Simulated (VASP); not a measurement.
An input for the unnamed code (written as the equivalent of a VASP run, and not itself run):

Unnamed-code input:
```yaml
crystal:
  lattice:
    - [0.0000000, 2.5753765, 2.5753765]
    - [2.5753765, 0.0000000, 2.5753765]
    - [2.5753765, 2.5753765, 0.0000000]
  atoms:
    - { symbol: La, position: [0.0000000, 0.0000000, 0.0000000] }
kpoints:
  mp_grid: { grid: [14, 14, 14] }
hamiltonian:
  xc: pbesol
  pseudopotentials: { kind: paw }
scf:
  occupations: { method: tetrahedron }
  max_iter: 100
output: { forces: true, stress: true, eigenvalues: true }
```

Question: Translate this input to VASP (INCAR, KPOINTS, POSCAR, choice of POTCAR).

Answer: One answer among several that fit: 
File KPOINTS:
```
K-points
0
Gamma
14 14 14
```

File POSCAR:
```
La
1
    0.0000000000     2.5753764786     2.5753764786
    2.5753764786     0.0000000000     2.5753764786
    2.5753764786     2.5753764786     0.0000000000
La
1
Direct
  0.0000000000   0.0000000000   0.0000000000
```

**INCAR**
```
NELM  =  100
ALGO  =  Normal   # blocked Davidson
NEDOS  =  601   # DOS grid
LCHARG  =  .TRUE.
GGA  =  PS   # PBEsol
LREAL  =  .FALSE.   # projection in real space or not
LMAXMIX  =  6   # l cut-off of mixed one-centre charges
SYSTEM  =  La
LASPH  =  .TRUE.
ENCUT  =  400   # plane-wave cut-off (eV)
PREC  =  Accurate
LORBIT  =  11   # lm-projected
LWAVE  =  .FALSE.
ISIF  =  2
EDIFF  =  1E-7   # SCF stop (eV)
ISMEAR  =  -5
```

POTCAR, in this order: La (PBE.64 set). Program: vasp_std.

What does not carry over: each code has its own PAW files, so the cut-off isn't converted (ENCUT is set for VASP's; basis.ecutwfc is left out, and the unnamed code then takes the one that its files recommend); the unnamed code stops its SCF on the density residual and VASP on the energy change (EDIFF).

The structure was generated: La was put into the fcc type (Fm-3m), which need not be its known phase. It was relaxed first, which changed the volume by -9 %.
